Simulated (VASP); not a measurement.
Method: PBE GGA, VASP's PBE PAW potentials (set 64) (plane waves; VASP 6.6.1).

VASP input:

KPOINTS:
```
Automatic mesh
0
Gamma
4 4 4
0 0 0
```

POSCAR:
```
SiRu
1
    4.7315407570     0.0000000000     0.0000000000
    0.0000000000     4.7315407570     0.0000000000
    0.0000000000     0.0000000000     4.7315407570
Si Ru
4 4
Direct
  0.1622790776   0.3377209224   0.6622790776
  0.3377209224   0.6622790776   0.1622790776
  0.6622790776   0.1622790776   0.3377209224
  0.8377209224   0.8377209224   0.8377209224
  0.8703630291   0.6296369709   0.3703630291
  0.6296369709   0.3703630291   0.8703630291
  0.3703630291   0.8703630291   0.6296369709
  0.1296369709   0.1296369709   0.1296369709
```

INCAR:
```
SYSTEM = SiRu
PREC = Accurate
ENCUT = 400
EDIFF = 1E-6
NELM = 100
ALGO = Normal
LREAL = .FALSE.
LASPH = .TRUE.
ISMEAR = 0
SIGMA = 0.05
GGA = PE
LMAXMIX = 4
LWAVE = .TRUE.
LCHARG = .FALSE.
```

POTCAR, in this order: Si Ru_pv (PBE.64 set). Program: vasp_std.

Output of the run:

**OSZICAR**
```
       N       E                     dE             d eps       ncg     rms          rms(c)
DAV:   1     0.622477750417E+03    0.62248E+03   -0.35608E+04  1026   0.139E+03
DAV:   2    -0.332908766169E+02   -0.65577E+03   -0.64003E+03   997   0.435E+02
DAV:   3    -0.660374620789E+02   -0.32747E+02   -0.32126E+02  1148   0.863E+01
DAV:   4    -0.667586940418E+02   -0.72123E+00   -0.71898E+00  1124   0.118E+01
DAV:   5    -0.667719767226E+02   -0.13283E-01   -0.13276E-01  1238   0.164E+00    0.315E+01
DAV:   6    -0.642340821813E+02    0.25379E+01   -0.21930E+01  1054   0.264E+01    0.717E+00
DAV:   7    -0.637906024194E+02    0.44348E+00   -0.30900E+00  1066   0.961E+00    0.717E+00
DAV:   8    -0.636826478057E+02    0.10795E+00   -0.40874E-01  1008   0.353E+00    0.766E-01
DAV:   9    -0.636812113771E+02    0.14364E-02   -0.17936E-02  1203   0.653E-01    0.472E-01
DAV:  10    -0.636806832444E+02    0.52813E-03   -0.27051E-03  1054   0.332E-01    0.119E-01
DAV:  11    -0.636806606239E+02    0.22621E-04   -0.26578E-04  1102   0.898E-02    0.535E-02
DAV:  12    -0.636806601137E+02    0.51014E-06   -0.16854E-05  1097   0.232E-02    0.115E-02
DAV:  13    -0.636806568883E+02    0.32255E-05   -0.24962E-06   672   0.930E-03    0.433E-03
DAV:  14    -0.636806565174E+02    0.37083E-06   -0.29216E-07   530   0.290E-03
   1 F= -.63680657E+02 E0= -.63680641E+02  d E =-.308802E-04
```

File OUTCAR:
```
------------------------ aborting loop because EDIFF is reached ----------------------------------------
  FORCE on cell =-STRESS in cart. coord.  units (eV):
  Direction    XX          YY          ZZ          XY          YZ          ZX
  --------------------------------------------------------------------------------------
  Total        0.0157746      0.0157746      0.0157746     -0.0000000     -0.0000000     -0.0000000
  in kB        0.2385945      0.2385945      0.2385945     -0.0000000     -0.0000000     -0.0000000
  external PRESSURE =       0.2385945 kB  Pullay stress =       0.0000000 kB
  volume of cell :      105.93
      direct lattice vectors                 reciprocal lattice vectors
     4.731540757  0.000000000  0.000000000     0.211347646  0.000000000  0.000000000
     0.000000000  4.731540757  0.000000000     0.000000000  0.211347646  0.000000000
     0.000000000  0.000000000  4.731540757     0.000000000  0.000000000  0.211347646
 POSITION                                       TOTAL-FORCE (eV/Angst)
 -----------------------------------------------------------------------------------
      0.76783      1.59794      3.13360        -0.003820      0.003820     -0.003820
      1.59794      3.13360      0.76783         0.003820     -0.003820     -0.003820
      3.13360      0.76783      1.59794        -0.003820     -0.003820      0.003820
      3.96371      3.96371      3.96371         0.003820      0.003820      0.003820
      4.11816      2.97915      1.75239        -0.003581      0.003581     -0.003581
      2.97915      1.75239      4.11816         0.003581     -0.003581     -0.003581
      1.75239      4.11816      2.97915        -0.003581     -0.003581      0.003581
      0.61338      0.61338      0.61338         0.003581      0.003581      0.003581
 -----------------------------------------------------------------------------------
    total drift:                                0.000000      0.000001      0.000000
  FREE ENERGIE OF THE ION-ELECTRON SYSTEM (eV)
  ---------------------------------------------------
  free  energy   TOTEN  =       -63.6806565174 eV

  energy  without entropy=      -63.6806256372  energy(sigma->0) =      -63.68064108
```
(Selected blocks of OUTCAR.)

The structure comes from a computed database's SiRu entry (P2_13); how it stands against other phases isn't given here. It was relaxed first.
